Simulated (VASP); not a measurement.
**VASP inputs for LaN (strained zincblende)**

INCAR

```
LASPH = .TRUE.
NSW = 0
LWAVE = .FALSE.
IBRION = -1
ALGO = Normal
LREAL = .FALSE.
ENCUT = 520
ISMEAR = 0
ISIF = 2
EDIFF = 1E-7
METAGGA = R2SCAN
LCHARG = .FALSE.
NBANDS = 15
NELM = 120
PREC = Accurate
SIGMA = 0.01
```

KPOINTS

```
KPOINTS created by Atomic Simulation Environment
0
Gamma
8 8 8
0 0 0
```

KPOINTS_OPT

```
special points
7
Reciprocal
0.0000000000 0.0000000000 0.0000000000 1
-0.5000000000 -0.5000000000 0.0000000000 1
-0.3750000000 -0.3750000000 0.2500000000 1
-0.3750000000 0.0000000000 0.3750000000 1
0.0000000000 0.0000000000 0.5000000000 1
-0.5000000000 -0.2500000000 0.2500000000 1
0.0000000000 0.5000000000 0.5000000000 1
```

POSCAR

```
La N
 1.0000000000000000
     0.0403059697000000    2.8132653941000001    2.8132653941000001
     2.8132653941000001    0.0403059697000000    2.8132653941000001
     2.8132653941000001    2.8132653941000001    0.0403059697000000
 La  N
   1   1
Cartesian
  0.0054364648083293  0.0054364648083293  0.0054364648083293
  1.4112727246666712  1.4112727246666712  1.4112727246666712
```

VASP ran with the recommended PBE PAW datasets (16 valence electrons in the cell).

Q: Predict the results.

A: gap between bands v and c 1.53 eV; least direct gap 2.53 eV; pressure 0.7 GPa.

Band v is the last that the valence electrons fill when counted band by band, and c is the next. Levels in eV from the top of v:

```csv
point,v−1,v,c,c+1
Γ,-2.03,-2.03,1.53,4.33
X,-0.02,0.00,2.53,3.77
K,-0.49,-0.28,2.38,3.96
L,-1.43,-0.56,2.92,4.19
W,-1.21,-0.24,2.63,3.74
```

Run time: the r2SCAN single point behind this (2 atoms in its input) took 1.7 min of wall time on one MPI rank of Intel Xeon 6975P-C. Launch command: `mpirun -np 1 vasp_std`. The host was shared with other jobs.
